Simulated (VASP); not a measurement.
Level of theory: RPBE GGA, VASP's PBE PAW potentials (set 64) (plane waves; VASP).

VASP ran on this input.

File KPOINTS:
```
k-points along high-symmetry lines
10
Line-mode
Reciprocal
  0.000000   0.000000   0.000000 ! GAMMA
 -0.000000   0.500000   0.000000 ! M

 -0.000000   0.500000   0.000000 ! M
 -0.333333   0.666667   0.000000 ! K

 -0.333333   0.666667   0.000000 ! K
  0.000000   0.000000   0.000000 ! GAMMA

  0.000000   0.000000   0.000000 ! GAMMA
  0.000000   0.000000   0.500000 ! A

  0.000000   0.000000   0.500000 ! A
 -0.000000   0.500000   0.500000 ! L

 -0.000000   0.500000   0.500000 ! L
 -0.333333   0.666667   0.500000 ! H

 -0.333333   0.666667   0.500000 ! H
  0.000000   0.000000   0.500000 ! A

 -0.000000   0.500000   0.500000 ! L
 -0.000000   0.500000   0.000000 ! M

 -0.333333   0.666667   0.500000 ! H
 -0.333333   0.666667   0.000000 ! K
```

**INCAR**
```
SYSTEM = Ho
PREC = Accurate; ENCUT = 520; LREAL = .FALSE.
LASPH = .TRUE.; ICHARG = 11
EDIFF = 1E-7; NELM = 100; ALGO = Normal
LMAXMIX = 6
ISMEAR = 0; SIGMA = 0.05
GGA = RP
LWAVE = .FALSE.; LCHARG = .FALSE.; LORBIT = 11
```

File POSCAR:
```
Ho
1
    1.8276818032    -3.1656378010     0.0000000000
    1.8276818032     3.1656378010    -0.0000000000
    0.0000000000     0.0000000000     5.6507217415
Ho
2
Direct
  0.3333330000   0.6666670000   0.2500000000
  0.6666670000   0.3333330000   0.7500000000
```

POTCAR, in this order: Ho_3 (PBE.64 set). Program: vasp_std. Read from the step before: CHGCAR.

The run wrote:

File OSZICAR:
```
       N       E                     dE             d eps       ncg     rms          rms(c)
DAV:   1     0.885552929498E+02    0.88555E+02   -0.83355E+03  2622   0.128E+03
DAV:   2    -0.330136383893E+01   -0.91857E+02   -0.90122E+02  3349   0.555E+02
DAV:   3    -0.844452369320E+01   -0.51432E+01   -0.48661E+01  3937   0.944E+01
DAV:   4    -0.863224931036E+01   -0.18773E+00   -0.18452E+00  4022   0.125E+01
DAV:   5    -0.863622169496E+01   -0.39724E-02   -0.39254E-02  3987   0.206E+00
DAV:   6    -0.863634015728E+01   -0.11846E-03   -0.11834E-03  3948   0.292E-01
DAV:   7    -0.863634498926E+01   -0.48320E-05   -0.48307E-05  4028   0.557E-02
DAV:   8    -0.863634519694E+01   -0.20769E-06   -0.20753E-06  3572   0.878E-03
DAV:   9    -0.863634520678E+01   -0.98355E-08   -0.99088E-08  2558   0.206E-03
   1 F= -.86363452E+01 E0= -.86338717E+01  d E =-.494708E-02
```

### OUTCAR
```
 val. band max:        2.9572849153   @ k =   0.0000   0.5000   0.3889

 cond. band min:       2.9615687200   @ k =   0.0000   0.3333   0.0000



 k-point     1 :       0.0000    0.0000    0.0000
  band No.  band energies     occupation
      1     -21.5544      2.00000
      2     -21.1047      2.00000
      3     -21.1047      2.00000
      4     -21.0105      2.00000
      5     -21.0105      2.00000
      6     -20.9641      2.00000
      7      -2.3193      2.00000
      8       0.7935      2.00000
      9       3.8931      0.00000
     10       4.7238      0.00000
     11       4.7254      0.00000
     12       5.2701      0.00000
     13       5.4390      0.00000

 k-point     2 :       0.0000    0.0556    0.0000
  band No.  band energies     occupation
      1     -21.5492      2.00000
      2     -21.1148      2.00000
      3     -21.1083      2.00000
      4     -21.0214      2.00000
      5     -21.0118      2.00000
      6     -20.9668      2.00000
      7      -2.2504      2.00000
      8       0.8607      2.00000
      9       3.8196      0.00000
     10       4.5275      0.00000
     11       4.7928      0.00000
     12       5.3429      0.00000
     13       5.4848      0.00000

 k-point     3 :       0.0000    0.1111    0.0000
  band No.  band energies     occupation
      1     -21.5336      2.00000
      2     -21.1439      2.00000
      3     -21.1185      2.00000
      4     -21.0523      2.00000
      5     -21.0155      2.00000
      6     -20.9749      2.00000
      7      -2.0474      2.00000
      8       1.0541      2.00000
      9       3.6163      0.00000
     10       4.1573      0.00000
     11       4.9848      0.00000
     12       5.1112      0.00000
     13       5.4974      0.00000

 k-point     4 :       0.0000    0.1667    0.0000
  band No.  band energies     occupation
      1     -21.5087      2.00000
      2     -21.1887      2.00000
      3     -21.1338      2.00000
      4     -21.0987      2.00000
...
```

The 4f electrons are frozen in the core of the lanthanide potential, so 4f levels and their magnetism are missing. The density is held fixed in this step, so its total energy and stress have no physical meaning.

The crystal is Ho in the hcp structure, a metal: the valence band maximum and conduction band minimum in the OUTCAR are only the levels next to the Fermi level on this path, not the edges of a gap. It was relaxed first.
